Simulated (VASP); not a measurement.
Calculation: PBE GGA, VASP's PBE PAW potentials (set 64) (plane waves; VASP).

VASP input:

File KPOINTS:
```
kpoints
0
gamma
1 1 1
0 0 0
```

**INCAR**
```
ALGO = All
EDIFF = 1E-6
ENCUT = 520
GGA = PE
ISMEAR = 0
ISPIN = 2
ISYM = 0
LASPH = .TRUE.
LCHARG = .FALSE.
LMAXMIX = 4
LORBIT = 10
LREAL = .FALSE.
LWAVE = .FALSE.
MAGMOM = 0
NELM = 200
NUPDOWN = 0
PREC = Normal
SIGMA = 0.01
SYSTEM = Cd atom
```

File POSCAR:
```
Cd atom
12.0
  1.0000000000   0.0000000000   0.0000000000
  0.0000000000   1.0416666667   0.0000000000
  0.0000000000   0.0000000000   1.0833333333
Cd
1
Cart
  0.0000000000   0.0000000000   0.0000000000
```

POTCAR, in this order: Cd (PBE.64 set). Program: vasp_gam. Read from the step before: WAVECAR.

Output of the run:

### OUTCAR
```
 ion  position               nearest neighbor table
   1  0.000  0.000  0.000-
 Subroutine IBZKPT returns following result:
 Found      1 irreducible k-points:

 Following reciprocal coordinates:
            Coordinates               Weight
  0.000000  0.000000  0.000000      1.000000
   k-points           NKPTS =      1   k-points in BZ     NKDIM =      1   number of bands    NBANDS=     10
   number of dos      NEDOS =    301   number of ions     NIONS =      1
   total plane-waves  NPLWV = 392000
   dimension x,y,z NGX =    70 NGY =   70 NGZ =   80
   dimension x,y,z NGXF=   140 NGYF=  140 NGZF=  160
   ions per type =               1
   PREC   = normal    normal or accurate (medium, high low for compatibility)
   ISTART =      1    job   : 0-new  1-cont  2-samecut
   ICHARG =      0    charge: 1-file 2-atom 10-const
   ISPIN  =      2    spin polarized calculation?
   LNONCOLLINEAR =      F non collinear calculations
   LSORBIT =      F    spin-orbit coupling
   INIWAV =      1    electr: 0-lowe 1-rand  2-diag
   ENCUT  =  520.0 eV  38.22 Ry    6.18 a.u.  22.31 23.24 24.17*2*pi/ulx,y,z
   NELM   =    200;   NELMIN=  2; NELMDL=  0     # of ELM steps
   EDIFF  = 0.1E-05   stopping-criterion for ELM
   LREAL  =      F    real-space projection
   NLSPLINE    = F    spline interpolate recip. space projectors
   LMAXMIX     =    4 max onsite mixed and CHGCAR
   VOSKOWN=      0    Vosko Wilk Nusair interpolation
   EDIFFG = 0.1E-04   stopping-criterion for IOM
   NSW    =      0    number of steps for IOM
   NBLOCK =      1;   KBLOCK =      1    inner block; outer block
   IBRION =     -1    ionic relax: 0-MD 1-quasi-New 2-CG
   NFREE  =      0    steps in history (QN), initial steepest desc. (CG)
   ISIF   =      2    stress and relaxation
   ISYM   =      0    0-nonsym 1-usesym 2-fastsym
   TEIN   =    0.0    initial temperature
   TEBEG  =    0.0;   TEEND  =   0.0 temperature during run
   SMASS  =  -3.00    Nose mass-parameter (am)
   PSTRESS=    0.0 pullay stress
   NELECT =      12.0000    total number of electrons
...
```

OSZICAR:
```
       N       E                     dE             d eps       ncg     rms           ort
SDA:   1    -0.142618532725E-01   -0.14262E-01    0.00000E+00    10   0.954E-08   0.000E+00
SDA:   2    -0.142618830209E-01   -0.29748E-07   -0.29861E-07    10   0.903E-07  -0.231E-07
   1 F= -.14261883E-01 E0= -.14261883E-01  d E =-.707390E-23  mag=    -0.0000
```

OUTCAR:
```
------------------------ aborting loop because EDIFF is reached ----------------------------------------
  FORCE on cell =-STRESS in cart. coord.  units (eV):
  Direction    XX          YY          ZZ          XY          YZ          ZX
  --------------------------------------------------------------------------------------
  Total        0.0023131     -0.0028953     -0.0004367      0.0000017     -0.0000034      0.0000033
  in kB        0.0019005     -0.0023789     -0.0003588      0.0000014     -0.0000028      0.0000027
  external PRESSURE =      -0.0002791 kB  Pullay stress =       0.0000000 kB
  volume of cell :     1950.00
      direct lattice vectors                 reciprocal lattice vectors
    12.000000000  0.000000000  0.000000000     0.083333333  0.000000000  0.000000000
     0.000000000 12.500000000  0.000000000     0.000000000  0.080000000  0.000000000
     0.000000000  0.000000000 13.000000000     0.000000000  0.000000000  0.076923077
 POSITION                                       TOTAL-FORCE (eV/Angst)
 -----------------------------------------------------------------------------------
      0.00000      0.00000      0.00000        -0.000011     -0.000113      0.000034
 -----------------------------------------------------------------------------------
    total drift:                               -0.000011     -0.000113      0.000034
  FREE ENERGIE OF THE ION-ELECTRON SYSTEM (eV)
  ---------------------------------------------------
  free  energy   TOTEN  =        -0.0142618830 eV

  energy  without entropy=       -0.0142618830  energy(sigma->0) =       -0.01426188

 total charge

# of ion       s       p       d       tot
------------------------------------------
    1        0.781   0.000   9.517  10.299

 magnetization (x)

# of ion       s       p       d       tot
------------------------------------------
    1       -0.000  -0.000  -0.000  -0.000
```
(Selected blocks of OUTCAR.)

File OUTCAR:
```
 val. band max:       -5.5828392499   @ k =   0.0000   0.0000   0.0000

 cond. band min:      -1.1007875144   @ k =   0.0000   0.0000   0.0000


 Fermi energy:        -5.5136149010

 spin component 1

 k-point     1 :       0.0000    0.0000    0.0000
  band No.  band energies     occupation
      1     -11.6525      1.00000
      2     -11.6525      1.00000
      3     -11.6525      1.00000
      4     -11.6525      1.00000
      5     -11.6525      1.00000
      6      -5.5828      1.00000
      7      -1.1008      0.00000
      8      -1.0973      0.00000
      9      -1.0924      0.00000
     10      -0.1553      0.00000

 Fermi energy:        -5.5136149010

 spin component 2

 k-point     1 :       0.0000    0.0000    0.0000
  band No.  band energies     occupation
      1     -11.6525      1.00000
      2     -11.6525      1.00000
      3     -11.6525      1.00000
      4     -11.6525      1.00000
      5     -11.6525      1.00000
      6      -5.5828      1.00000
      7      -1.1008      0.00000
      8      -1.0973      0.00000
      9      -1.0924      0.00000
     10      -0.1553      0.00000
```

The atom is in its closed-shell ground state, with 4d and 5s filled and no moment.

The cell is a free atom in a box.
